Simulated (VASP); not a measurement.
All values below come from PBE GGA, VASP's PBE PAW potentials (set 64) (plane waves; VASP).

Input for VASP

KPOINTS:
```
Automatic mesh
0
Gamma
  15 15 15
```

**POSCAR**
```
NbC
1
    0.0000000000     2.1553573870     2.1553573870
    2.1553573870    -0.0000000000     2.1553573870
    2.1553573870     2.1553573870    -0.0000000000
Nb C
1 1
Direct
  1.0000000000   1.0000000000   0.0000000000
  0.5000000000   0.5000000000   0.5000000000
```

**INCAR**
```
! general
SYSTEM   =  NbC
PREC     =  Accurate
ENCUT    =  620
LREAL    =  .FALSE.   ! projection in real space or not
LASPH    =  .TRUE.   ! aspherical one-centre terms

! electronic loop
EDIFF    =  1E-6
NELM     =  100   ! most electronic steps
ALGO     =  Normal   ! blocked Davidson
LMAXMIX  =  4

! smearing
ISMEAR   =  1
SIGMA    =  0.1

! functional
GGA      =  PE   ! PBE

! ions
IBRION   =  2
NSW      =  40   ! most ionic steps
ISIF     =  3   ! ions, shape and volume
EDIFFG   =  -0.02   ! ionic stop
PSTRESS  =  450   ! kbar

! output
LWAVE    =  .FALSE.
LCHARG   =  .FALSE.
```

POTCAR, in this order: Nb_sv C (PBE.64 set). Program: vasp_std.

The resulting files:

File OSZICAR:
```
       N       E                     dE             d eps       ncg     rms          rms(c)
DAV:   1     0.175217350113E+03    0.17522E+03   -0.10332E+04  2888   0.165E+03
DAV:   2    -0.123188926811E+02   -0.18754E+03   -0.18022E+03  3132   0.547E+02
DAV:   3    -0.232111956481E+02   -0.10892E+02   -0.10428E+02  4184   0.105E+02
DAV:   4    -0.238897618509E+02   -0.67857E+00   -0.67603E+00  4296   0.270E+01
DAV:   5    -0.239284762510E+02   -0.38714E-01   -0.38343E-01  4556   0.474E+00    0.149E+01
DAV:   6    -0.202684554141E+02    0.36600E+01   -0.17137E+01  4428   0.391E+01    0.429E+00
DAV:   7    -0.202199633880E+02    0.48492E-01   -0.46156E-01  3636   0.802E+00    0.277E+00
DAV:   8    -0.202264482795E+02   -0.64849E-02   -0.10303E-01  3720   0.328E+00    0.605E-01
DAV:   9    -0.202240997677E+02    0.23485E-02   -0.34584E-02  4408   0.136E+00    0.338E-01
DAV:  10    -0.202238542744E+02    0.24549E-03   -0.22262E-03  3708   0.595E-01    0.917E-02
DAV:  11    -0.202237492344E+02    0.10504E-03   -0.65120E-04  4240   0.199E-01    0.247E-02
DAV:  12    -0.202237509269E+02   -0.16925E-05   -0.35200E-05  4440   0.102E-01    0.150E-02
DAV:  13    -0.202237482691E+02    0.26578E-05   -0.13909E-05  4664   0.459E-02    0.286E-03
DAV:  14    -0.202237483224E+02   -0.53282E-07   -0.72222E-07  1864   0.160E-02
   1 F= -.14599172E+02 E0= -.14599198E+02  d E =-.145992E+02
```

OUTCAR:
```
------------------------ aborting loop because EDIFF is reached ----------------------------------------
  FORCE on cell =-STRESS in cart. coord.  units (eV):
  Direction    XX          YY          ZZ          XY          YZ          ZX
  --------------------------------------------------------------------------------------
  Total        5.6198575      5.6198575      5.6198575      0.0000000      0.0000000      0.0000000
  in kB      449.6224795    449.6224795    449.6224795      0.0000000      0.0000000      0.0000000
  external PRESSURE =      -0.3775205 kB  Pullay stress =     450.0000000 kB
  volume of cell :       20.03
      direct lattice vectors                 reciprocal lattice vectors
     0.000000000  2.155357387  2.155357387    -0.231980090  0.231980090  0.231980090
     2.155357387  0.000000000  2.155357387     0.231980090 -0.231980090  0.231980090
     2.155357387  2.155357387  0.000000000     0.231980090  0.231980090 -0.231980090
  FREE ENERGIE OF THE ION-ELECTRON SYSTEM (eV)
  ---------------------------------------------------
  free  energy   TOTEN  =       -20.2237483224 eV

  energy  without entropy=      -20.2238262708  energy(sigma->0) =      -20.22377431
  enthalpy is  TOTEN    =       -14.5991721346 eV   P V=        5.6245761878

 reached required accuracy - stopping structural energy minimisation
```
(Selected blocks of OUTCAR.)

The compound is NbC in the rock salt structure. It was relaxed first under an external pressure of 45 GPa. The electron count is odd and the run is not spin-polarised, which forces a metal.
